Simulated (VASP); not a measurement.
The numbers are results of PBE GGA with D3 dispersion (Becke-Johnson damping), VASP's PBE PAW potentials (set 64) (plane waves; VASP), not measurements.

VASP ran on this input.

### POSCAR
```
C on Ir
1.0
  7.3799990000   0.0000000000   0.0000000000
 -3.6900000000   6.3912670000   0.0000000000
  0.0000000000   0.0000000000  24.5510750000
Ir C
28 18
Cartesian
  0.0000000000   0.0000000000   7.5828665877
  1.5811103695   0.3046367779   9.7372782489
  0.5286922423   1.5264500284  11.8849340336
  0.0000000000   0.0000000000  14.0183142717
 -0.5270745482   2.7402240051   7.5808268279
  1.0539043832   3.0445129492   9.7361791758
 -0.0000040233   4.2608467971  11.8804842347
 -0.5103575580   2.7418857352  14.0391075346
 -1.0533593045   5.4776147878   7.5808268279
  0.5264213398   5.7817187564   9.7361791758
  3.1632427715   0.6077491760  11.8878412614
 -1.0602786981   5.4623065836  14.0391075346
  2.1102633838   1.8267292916   7.5828437110
  3.6900030233   2.1304202029   9.7374556967
  2.6347040223   3.3479436068  11.8878412614
  2.1162286784   1.8160760325  14.0392383452
  1.5804328527   4.5646952071   7.5808268279
  3.1632670943   4.8696667615   9.7372782489
  2.1037084204   6.0859030301  11.8849340336
  1.5706352561   4.5783416813  14.0391075346
  4.7428732883   0.9141772874   7.5828437110
  6.3256205351   1.2169634612   9.7372782489
  5.2720512061   2.4355742171  11.8878412614
  4.7491166331   0.9246700132  14.0392383452
  4.2168613279   3.6503604210   7.5828437110
 -1.5803267241   3.9563022950   9.7361791758
 -2.6324016637   5.1701809421  11.8849340336
  4.2046526885   3.6505209543  14.0392383452
  1.2255961223   0.7095776655  17.0986594838
 -0.0013946232   1.4158531967  17.0983974968
 -0.0011726525   2.8366981819  17.0595147858
 -1.2315409382   3.5504156232  17.0635131444
 -1.2327611338   4.9739332637  17.0595147858
 -2.4631379262   5.6845480849  17.0983974968
  3.6893905972   0.7094023192  17.0668100592
  2.4563968893   1.4193624005  17.0632356313
  2.4596717242   2.8414596177  17.0668100592
  1.2310159242   3.5495200182  17.0635131444
  1.2339327863   4.9719025543  17.0595147858
  0.0005129429   5.6826047505  17.0635131444
  6.1526886090   0.7066086555  17.0986594838
  4.9225965672   1.4176211324  17.0632356313
  4.9209467486   2.8403986718  17.0668100592
  3.6910045435   3.5542834672  17.0632356313
  3.6917132698   4.9750806783  17.0986594838
  2.4645315494   5.6821327184  17.0983974968
```

### KPOINTS
```
Automatic
0
G
  4 4 1
```

**INCAR**
```
ALGO = Normal
DIPOL = 0.5 0.5 0.5
EDIFF = 1E-5
EDIFFG = -0.03
ENCUT = 450
GGA = PE
IBRION = 2
IDIPOL = 3
ISIF = 2
ISMEAR = 1
IVDW = 12
LASPH = T
LCHARG = F
LDIPOL = T
LMAXMIX = 6
LREAL = Auto
LWAVE = T
NELM = 100
NELMIN = 4
NSW = 120
PREC = Normal
SIGMA = 0.1
SYMPREC = 1E-4
SYSTEM = C on Ir
```

POTCAR, in this order: Ir C (PBE.64 set). Program: vasp_std.

What VASP printed:

**OSZICAR**
```
...
DAV:   8    -0.399383201645E+03    0.40672E-04   -0.19664E-04  2384   0.621E-02    0.477E-02
DAV:   9    -0.399383175728E+03    0.25917E-04   -0.79770E-05  1142   0.417E-02    0.228E-02
DAV:  10    -0.399383192502E+03   -0.16774E-04   -0.31029E-05  1096   0.180E-02    0.395E-02
DAV:  11    -0.399383179611E+03    0.12891E-04   -0.20232E-05   894   0.240E-02    0.185E-02
DAV:  12    -0.399383176587E+03    0.30238E-05   -0.94081E-06   914   0.113E-02
  30 F= -.41729255E+03 E0= -.41727908E+03  d E =-.906226E-02
       N       E                     dE             d eps       ncg     rms          rms(c)
DAV:   1    -0.399397311491E+03   -0.14132E-01   -0.54046E+00  1552   0.475E+00    0.343E-01
DAV:   2    -0.399409238869E+03   -0.11927E-01   -0.96616E-02  2136   0.970E-01    0.749E-01
DAV:   3    -0.399405852145E+03    0.33867E-02   -0.34187E-02  2536   0.775E-01    0.549E-01
DAV:   4    -0.399403043716E+03    0.28084E-02   -0.42290E-03  2324   0.264E-01    0.250E-01
DAV:   5    -0.399404012448E+03   -0.96873E-03   -0.31319E-03  2392   0.270E-01    0.318E-01
DAV:   6    -0.399402905093E+03    0.11074E-02   -0.41699E-03  2632   0.317E-01    0.192E-01
DAV:   7    -0.399402577218E+03    0.32787E-03   -0.96163E-04  2510   0.167E-01    0.983E-02
DAV:   8    -0.399402486658E+03    0.90560E-04   -0.25819E-04  2384   0.744E-02    0.445E-02
DAV:   9    -0.399402471139E+03    0.15519E-04   -0.11828E-04  1176   0.472E-02    0.449E-02
DAV:  10    -0.399402467079E+03    0.40606E-05   -0.48218E-05  1390   0.299E-02
  31 F= -.41729705E+03 E0= -.41728353E+03  d E =-.449646E-02
       N       E                     dE             d eps       ncg     rms          rms(c)
DAV:   1    -0.399404344761E+03   -0.18736E-02   -0.90205E-02  1552   0.612E-01    0.480E-02
DAV:   2    -0.399405014125E+03   -0.66936E-03   -0.26399E-03  2320   0.192E-01    0.224E-01
DAV:   3    -0.399404475156E+03    0.53897E-03   -0.17315E-03  2464   0.171E-01    0.614E-02
DAV:   4    -0.399404455938E+03    0.19218E-04   -0.11200E-04  2036   0.498E-02    0.507E-02
DAV:   5    -0.399404445958E+03    0.99799E-05   -0.44816E-05  1494   0.357E-02
  32 F= -.41729712E+03 E0= -.41728354E+03  d E =-.456670E-02
       N       E                     dE             d eps       ncg     rms          rms(c)
DAV:   1    -0.399411288551E+03   -0.68326E-02   -0.68423E-01  1552   0.170E+00    0.133E-01
DAV:   2    -0.399413711767E+03   -0.24232E-02   -0.14539E-02  2232   0.415E-01    0.410E-01
DAV:   3    -0.399412419567E+03    0.12922E-02   -0.74351E-03  2400   0.365E-01    0.190E-01
DAV:   4    -0.399412098654E+03    0.32091E-03   -0.12430E-03  2548   0.154E-01    0.125E-01
DAV:   5    -0.399411965362E+03    0.13329E-03   -0.28969E-04  2348   0.850E-02    0.670E-02
DAV:   6    -0.399412066630E+03   -0.10127E-03   -0.47324E-04  2424   0.107E-01    0.119E-01
DAV:   7    -0.399411938968E+03    0.12766E-03   -0.26330E-04  2536   0.905E-02    0.428E-02
DAV:   8    -0.399411932109E+03    0.68595E-05   -0.45179E-05  1422   0.378E-02
  33 F= -.41729871E+03 E0= -.41728529E+03  d E =-.158785E-02
       N       E                     dE             d eps       ncg     rms          rms(c)
DAV:   1    -0.399414874197E+03   -0.29352E-02   -0.18404E-01  1552   0.881E-01    0.692E-02
DAV:   2    -0.399416651532E+03   -0.17773E-02   -0.61508E-03  2304   0.296E-01    0.373E-01
DAV:   3    -0.399415096751E+03    0.15548E-02   -0.36747E-03  2344   0.255E-01    0.586E-02
DAV:   4    -0.399415092849E+03    0.39016E-05   -0.19299E-04  2108   0.553E-02    0.564E-02
DAV:   5    -0.399415074156E+03    0.18694E-04   -0.81699E-05  1792   0.451E-02    0.379E-02
DAV:   6    -0.399415094174E+03   -0.20018E-04   -0.10454E-04  2062   0.577E-02    0.586E-02
DAV:   7    -0.399415079433E+03    0.14740E-04   -0.56421E-05  1504   0.452E-02    0.426E-02
DAV:   8    -0.399415061588E+03    0.17845E-04   -0.25083E-05   976   0.280E-02    0.202E-02
DAV:   9    -0.399415058104E+03    0.34840E-05   -0.16612E-05   950   0.167E-02
  34 F= -.41729878E+03 E0= -.41728537E+03  d E =-.165777E-02
       N       E                     dE             d eps       ncg     rms          rms(c)
DAV:   1    -0.399421033643E+03   -0.59721E-02   -0.62917E-01  1552   0.162E+00    0.122E-01
DAV:   2    -0.399424120724E+03   -0.30871E-02   -0.14714E-02  2288   0.434E-01    0.482E-01
DAV:   3    -0.399422021555E+03    0.20992E-02   -0.82156E-03  2336   0.387E-01    0.149E-01
DAV:   4    -0.399421870158E+03    0.15140E-03   -0.10941E-03  2438   0.141E-01    0.127E-01
DAV:   5    -0.399421726676E+03    0.14348E-03   -0.25945E-04  2292   0.782E-02    0.714E-02
DAV:   6    -0.399421815828E+03   -0.89152E-04   -0.34140E-04  2430   0.953E-02    0.114E-01
DAV:   7    -0.399421706919E+03    0.10891E-03   -0.21396E-04  2496   0.833E-02    0.506E-02
DAV:   8    -0.399421691955E+03    0.14964E-04   -0.46391E-05  1456   0.406E-02    0.327E-02
DAV:   9    -0.399421680163E+03    0.11792E-04   -0.34747E-05   960   0.274E-02    0.126E-02
DAV:  10    -0.399421679951E+03    0.21188E-06   -0.79410E-06   838   0.126E-02
  35 F= -.41729968E+03 E0= -.41728630E+03  d E =-.906691E-03
       N       E                     dE             d eps       ncg     rms          rms(c)
DAV:   1    -0.399423019499E+03   -0.13393E-02   -0.34635E-02  1552   0.381E-01    0.289E-02
DAV:   2    -0.399423118597E+03   -0.99098E-04   -0.68326E-04  2264   0.871E-02    0.808E-02
DAV:   3    -0.399423093349E+03    0.25247E-04   -0.34002E-04  1992   0.793E-02    0.499E-02
DAV:   4    -0.399423071328E+03    0.22021E-04   -0.11138E-04  1168   0.465E-02    0.388E-02
DAV:   5    -0.399423060533E+03    0.10795E-04   -0.11344E-05   896   0.183E-02    0.230E-02
DAV:   6    -0.399423059000E+03    0.15336E-05   -0.21377E-05   962   0.235E-02
  36 F= -.41729972E+03 E0= -.41728635E+03  d E =-.945629E-03
       N       E                     dE             d eps       ncg     rms          rms(c)
DAV:   1    -0.399424298607E+03   -0.12381E-02   -0.84008E-02  1552   0.590E-01    0.626E-02
DAV:   2    -0.399427263167E+03   -0.29646E-02   -0.70649E-03  2640   0.330E-01    0.502E-01
DAV:   3    -0.399424377926E+03    0.28852E-02   -0.57835E-03  2504   0.307E-01    0.617E-02
DAV:   4    -0.399424387525E+03   -0.95987E-05   -0.26430E-04  2250   0.729E-02    0.533E-02
DAV:   5    -0.399424362766E+03    0.24759E-04   -0.86536E-05  1982   0.502E-02    0.388E-02
DAV:   6    -0.399424411032E+03   -0.48266E-04   -0.75361E-05  1350   0.382E-02    0.661E-02
DAV:   7    -0.399424359727E+03    0.51304E-04   -0.38328E-05  1024   0.339E-02    0.302E-02
DAV:   8    -0.399424351419E+03    0.83084E-05   -0.29209E-05  1024   0.244E-02
  37 F= -.41730014E+03 E0= -.41728666E+03  d E =-.421628E-03
       N       E                     dE             d eps       ncg     rms          rms(c)
DAV:   1    -0.399424593470E+03   -0.23374E-03   -0.57268E-03  1552   0.155E-01    0.200E-02
DAV:   2    -0.399424839064E+03   -0.24559E-03   -0.61209E-04  2288   0.102E-01    0.150E-01
DAV:   3    -0.399424610917E+03    0.22815E-03   -0.67689E-04  2040   0.103E-01    0.309E-02
DAV:   4    -0.399424599901E+03    0.11015E-04   -0.35408E-05  1116   0.308E-02    0.158E-02
DAV:   5    -0.399424600876E+03   -0.97504E-06   -0.10914E-05   906   0.142E-02
  38 F= -.41730017E+03 E0= -.41728669E+03  d E =-.442619E-03
       N       E                     dE             d eps       ncg     rms          rms(c)
DAV:   1    -0.399424699507E+03   -0.99605E-04   -0.29906E-02  1552   0.350E-01    0.336E-02
DAV:   2    -0.399425251924E+03   -0.55242E-03   -0.15045E-03  2408   0.151E-01    0.216E-01
DAV:   3    -0.399424759845E+03    0.49208E-03   -0.15388E-03  2360   0.162E-01    0.553E-02
DAV:   4    -0.399424735280E+03    0.24565E-04   -0.81773E-05  1844   0.405E-02    0.243E-02
DAV:   5    -0.399424731494E+03    0.37865E-05   -0.14644E-05   960   0.217E-02
  39 F= -.41730028E+03 E0= -.41728674E+03  d E =-.117726E-03
```

OUTCAR:
```
------------------------ aborting loop because EDIFF is reached ----------------------------------------
 Edisp (eV)  -17.87555
  FORCE on cell =-STRESS in cart. coord.  units (eV):
  Direction    XX          YY          ZZ          XY          YZ          ZX
  --------------------------------------------------------------------------------------
  Total     -65.92780   -65.92781    -1.04831     0.00001     0.00000     0.00000
  in kB     -91.21482   -91.21483    -1.45039     0.00001     0.00000     0.00000
  external pressure =      -61.29 kB  Pullay stress =        0.00 kB
  volume of cell :     1158.01
      direct lattice vectors                 reciprocal lattice vectors
     7.379999000  0.000000000  0.000000000     0.135501373  0.078231760  0.000000000
    -3.690000000  6.391267000  0.000000000     0.000000000  0.156463499  0.000000000
     0.000000000  0.000000000 24.551075000     0.000000000  0.000000000  0.040731414
 POSITION                                       TOTAL-FORCE (eV/Angst)
 -----------------------------------------------------------------------------------
      0.00000      0.00000      7.42648         0.000000      0.000000     -0.000061
      1.58183      0.30520      9.58337        -0.000739      0.001927     -0.006794
      0.52703      1.52259     11.74623        -0.001160      0.002772     -0.004692
      0.00000      0.00000     13.89957        -0.000000      0.000000     -0.022333
     -0.52750      2.73865      7.42467         0.002166      0.002758      0.006873
      1.05264      3.04232      9.58213        -0.000128      0.003781      0.003707
     -0.00000      4.26085     11.74433         0.000000      0.000000      0.007464
     -0.52387      2.73998     13.90474         0.006257     -0.000454      0.002072
     -1.05451      5.47877      7.42467         0.001305     -0.003254      0.006873
      0.52895      5.78172      9.58213        -0.003210     -0.002001      0.003707
      3.16377      0.60873     11.74718        -0.003558      0.001361      0.001961
     -1.05517      5.47496     13.90474        -0.003522     -0.005191      0.002072
      2.10949      1.82592      7.42479        -0.007938      0.001548      0.005471
      3.69000      2.13042      9.58316         0.000000      0.000000     -0.003392
      2.63529      3.34700     11.74718         0.002958      0.002401      0.001961
      2.11026      1.82430     13.90522        -0.002862     -0.005073     -0.003862
      1.58201      4.56511      7.42467        -0.003471      0.000497      0.006873
      3.16340      4.86876      9.58337         0.002039     -0.000324     -0.006794
      2.10788      6.08640     11.74623        -0.001820     -0.002391     -0.004692
      1.57904      4.56759     13.90474        -0.002735      0.005646      0.002072
      4.74396      0.91392      7.42479         0.002629     -0.007649      0.005471
      6.32477      1.21730      9.58337        -0.001299     -0.001604     -0.006794
      5.27094      2.43554     11.74718         0.000601     -0.003762      0.001961
      4.74498      0.91538     13.90522         0.005825      0.000058     -0.003862
      4.21654      3.65143      7.42479         0.005310      0.006101      0.005471
     -1.58159      3.95849      9.58213         0.003338     -0.001779      0.003707
     -2.63491      5.17354     11.74623         0.002980     -0.000381     -0.004692
      4.21476      3.65158     13.90522        -0.002962      0.005015     -0.003862
      1.22896      0.71002     17.31274        -0.008377     -0.010388      0.002747
     -0.00022      1.41902     17.31245        -0.004511      0.016170      0.002927
     -0.00023      2.84008     17.29422        -0.000659     -0.007654     -0.000505
     -1.23057      3.55054     17.29516         0.013501      0.006862     -0.001411
     -1.23031      4.97142     17.29422        -0.006299      0.004398     -0.000505
     -2.46098      5.68194     17.31245         0.016259     -0.004179      0.002927
      3.68975      0.70970     17.29729         0.001965      0.015351     -0.001983
      2.45939      1.41999     17.29670         0.015182      0.012511     -0.000404
      2.45975      2.84100     17.29729         0.012312     -0.009377     -0.001983
      1.23043      3.55030     17.29516        -0.012693      0.008261     -0.001411
      1.23053      4.97103     17.29422         0.006958      0.003256     -0.000505
      0.00013      5.68170     17.29516        -0.000808     -0.015124     -0.001411
      6.15062      0.70930     17.31274         0.013184     -0.002060      0.002747
      4.92056      1.41990     17.29670        -0.018426      0.006893     -0.000404
      4.92051      2.84056     17.29729        -0.014277     -0.005974     -0.001983
      3.69005      3.55138     17.29670         0.003244     -0.019404     -0.000404
      3.69042      4.97195     17.31274        -0.004808      0.012448      0.002747
      2.46120      5.68157     17.31245        -0.011748     -0.011991      0.002927
 -----------------------------------------------------------------------------------
    total drift:                               -0.000000     -0.000001      0.085766
  FREE ENERGIE OF THE ION-ELECTRON SYSTEM (eV)
  ---------------------------------------------------
  free  energy   TOTEN  =      -417.3002834869 eV

  energy  without entropy=     -417.2596679375  energy(sigma->0) =     -417.28674497

 reached required accuracy - stopping structural energy minimisation
```
(Selected blocks of OUTCAR.)

CONTCAR:
```
C on Ir
   1.00000000000000
     7.3799989999999998    0.0000000000000000    0.0000000000000000
    -3.6899999999999999    6.3912670000000000    0.0000000000000000
     0.0000000000000000    0.0000000000000000   24.5510750000000009
  Ir              C
    28    18
Direct
     0.0000000000000000    0.0000000000000000    0.3024908622732508
     0.2382168253084739    0.0477531666701939    0.3903443925315736
     0.1905291390335384    0.2382303696912242    0.4784406084445719
     0.0000000000000000    0.0000000000000000    0.5661492108706062
     0.1427722091613201    0.4284983582211087    0.3024173688758777
     0.3806401891833459    0.4760122612463520    0.3902936572393162
     0.3333330000000032    0.6666669999999968    0.4783630998531635
     0.1433681357630100    0.4287075757473223    0.5663598952787573
     0.2857261490597887    0.8572277908386801    0.3024173688758777
     0.5239877387536483    0.9046279280369887    0.3902936572393162
     0.4763165280222945    0.0952436246982577    0.4784792089053985
     0.2853394399843119    0.8566318642369898    0.5663598952787573
     0.4286837960967150    0.2856890670494642    0.3024220850936693
     0.6666669999999968    0.3333330000000032    0.3903356624129118
     0.6189270966759634    0.5236834719777055    0.4784792089053985
     0.4286609269345583    0.2854366491092444    0.5663790984317059
     0.5715016417788914    0.7142738509402117    0.3024173688758777
     0.8095363412617180    0.7617831746915259    0.3903443925315736
     0.7617696303087760    0.9522987694423088    0.4784406084445719
     0.5712924242526780    0.7146605600156876    0.5663598952787573
     0.7143109329505358    0.1429947290472507    0.3024220850936693
     0.9522468333298064    0.1904636587382817    0.3903443925315736
     0.9047563753017426    0.3810729033240366    0.4784792089053985
     0.7145633508907557    0.1432242778253138    0.5663790984317059
     0.8570052709527493    0.5713162039032853    0.3024220850936693
     0.0953720719630115    0.6193598108166544    0.3902936572393162
     0.0477012305576911    0.8094708609664614    0.4784406084445719
     0.8567757221746862    0.5713390730654417    0.5663790984317059
     0.2220717742935546    0.1110922618858968    0.7051725779646451
     0.1109832484704647    0.2220250160440947    0.7051605997453809
     0.2221537072604153    0.4443686310821404    0.7044182101261885
     0.1110206316167630    0.5555295553801877    0.7044564010759070
     0.2222149238217253    0.7778462927395845    0.7044182101261885
     0.1110417675736300    0.8890167515295352    0.7051605997453809
     0.5554877880327955    0.1110421113536728    0.7045430700954118
     0.4443385567054968    0.2221766605844582    0.7045192141882858
     0.5555553233208749    0.4445122119672047    0.7045430700954118
     0.4444704446198123    0.5554920763365744    0.7044564010759070
     0.5556313689178591    0.7777850761782750    0.7044182101261885
     0.4445079236634252    0.8889793683832371    0.7044564010759070
     0.8889077381141033    0.1109795123076630    0.7051725779646451
     0.7778233394155419    0.2221618961210455    0.7045192141882858
     0.8889578886463271    0.4444446766791252    0.7045430700954118
     0.7778381038789542    0.5556614432945034    0.7045192141882858
     0.8890204876923373    0.7779282257064454    0.7051725779646451
     0.7779749839559053    0.8889582324263701    0.7051605997453809
```

Only the atoms were relaxed; the cell was held fixed (ISIF = 2).

The cell is one graphene layer on a four-layer Ir(111) slab, on one in-plane lattice that fits graphene. The iridium is stretched in plane to match it, which is the main source of the large in-plane stress, so this isn't an unstrained iridium surface.
